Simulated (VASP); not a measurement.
Method: LDA (Ceperley-Alder, Perdew-Zunger), VASP's LDA PAW potentials (set 64) (plane waves; VASP).

A VASP calculation is set up with these files.

**INCAR**
```
SYSTEM = Te2W
PREC = Accurate; ENCUT = 400; LREAL = F
LASPH = T; ICHARG = 11
EDIFF = 1E-7; NELM = 100; ALGO = Normal
LMAXMIX = 6
ISMEAR = 0; SIGMA = 0.05
LWAVE = F; LCHARG = F; LORBIT = 11
```

File POSCAR:
```
Te2W
1
    3.4776605836    -0.0000000406    -0.0000000000
   -1.7388298635     3.0117422467     0.0000000000
   -0.0000000000    -0.0000000000    13.8242508404
W Te
2 4
Direct
  0.3333330000   0.6666670000   0.2500000000
  0.6666670000   0.3333330000   0.7500000000
  0.3333330000   0.6666670000   0.6192670139
  0.6666670000   0.3333330000   0.1192670139
  0.6666670000   0.3333330000   0.3807329861
  0.3333330000   0.6666670000   0.8807329861
```

KPOINTS:
```
k-points along high-symmetry lines
10
Line-mode
Reciprocal
  0.000000   0.000000   0.000000 ! GAMMA
  0.500000   0.000000   0.000000 ! M

  0.500000   0.000000   0.000000 ! M
  0.333333   0.333333   0.000000 ! K

  0.333333   0.333333   0.000000 ! K
  0.000000   0.000000   0.000000 ! GAMMA

  0.000000   0.000000   0.000000 ! GAMMA
  0.000000   0.000000   0.500000 ! A

  0.000000   0.000000   0.500000 ! A
  0.500000   0.000000   0.500000 ! L

  0.500000   0.000000   0.500000 ! L
  0.333333   0.333333   0.500000 ! H

  0.333333   0.333333   0.500000 ! H
  0.000000   0.000000   0.500000 ! A

  0.500000   0.000000   0.500000 ! L
  0.500000   0.000000   0.000000 ! M

  0.333333   0.333333   0.500000 ! H
  0.333333   0.333333   0.000000 ! K
```

POTCAR, in this order: W_sv Te (LDA.64 set). Program: vasp_std. Read from the step before: CHGCAR.

The resulting files:

### OSZICAR
```
       N       E                     dE             d eps       ncg     rms          rms(c)
DAV:   1     0.418238887889E+03    0.41824E+03   -0.23927E+04  6468   0.129E+03
DAV:   2    -0.161126000459E+02   -0.43435E+03   -0.42555E+03  6844   0.352E+02
DAV:   3    -0.423825554632E+02   -0.26270E+02   -0.25663E+02  6925   0.788E+01
DAV:   4    -0.431977448452E+02   -0.81519E+00   -0.81214E+00  6900   0.137E+01
DAV:   5    -0.432216156135E+02   -0.23871E-01   -0.23858E-01  7224   0.249E+00
DAV:   6    -0.432221651117E+02   -0.54950E-03   -0.54939E-03  6993   0.391E-01
DAV:   7    -0.432221863894E+02   -0.21278E-04   -0.21277E-04  7778   0.764E-02
DAV:   8    -0.432221870111E+02   -0.62178E-06   -0.62169E-06  6798   0.972E-03
DAV:   9    -0.432221870383E+02   -0.27157E-07   -0.27249E-07  4927   0.192E-03
   1 F= -.43222187E+02 E0= -.43222187E+02  d E =-.477920E-23
```

**OUTCAR**
```
 val. band max:        8.3365217826   @ k =   0.3333   0.3333   0.0000

 cond. band min:       9.0903107829   @ k =   0.1852   0.1852   0.0000



 k-point     1 :       0.0000    0.0000    0.0000
  band No.  band energies     occupation
      1     -65.1790      2.00000
      2     -65.1790      2.00000
      3     -29.6963      2.00000
      4     -29.6962      2.00000
      5     -29.6029      2.00000
      6     -29.6028      2.00000
      7     -29.6028      2.00000
      8     -29.6028      2.00000
      9      -5.2798      2.00000
     10      -4.9573      2.00000
     11      -4.2006      2.00000
     12      -3.6319      2.00000
     13       1.6805      2.00000
     14       3.0982      2.00000
     15       4.8414      2.00000
     16       6.3818      2.00000
     17       6.3818      2.00000
     18       6.4005      2.00000
     19       6.4005      2.00000
     20       7.1285      2.00000
     21       7.3306      2.00000
     22       7.3307      2.00000
     23       7.3774      2.00000
     24       7.3774      2.00000
     25       7.8823      2.00000
     26       8.3292      2.00000
     27      11.4175      0.00000
     28      11.4210      0.00000
     29      11.5527      0.00000
     30      11.5661      0.00000
     31      11.6305      0.00000

 k-point     2 :       0.0556    0.0000    0.0000
  band No.  band energies     occupation
      1     -65.1788      2.00000
      2     -65.1788      2.00000
      3     -29.6955      2.00000
      4     -29.6954      2.00000
      5     -29.6068      2.00000
      6     -29.6068      2.00000
      7     -29.6038      2.00000
      8     -29.6038      2.00000
      9      -5.2313      2.00000
     10      -4.9088      2.00000
     11      -4.1667      2.00000
     12      -3.6026      2.00000
     13       1.7368      2.00000
     14       3.1533      2.00000
     15       4.8228      2.00000
     16       6.2550      2.00000
     17       6.2796      2.00000
     18       6.4209      2.00000
...
```

The density is held fixed in this step, so its total energy and stress have no physical meaning. Unless said otherwise, spin-orbit coupling is left out, though it shifts the bands of the heavy elements here.

The structure was generated: Te2W was put into the 2H-MoS2 type (P6_3/mmc), which need not be its known phase. It was relaxed first, which changed the volume by -19 %.
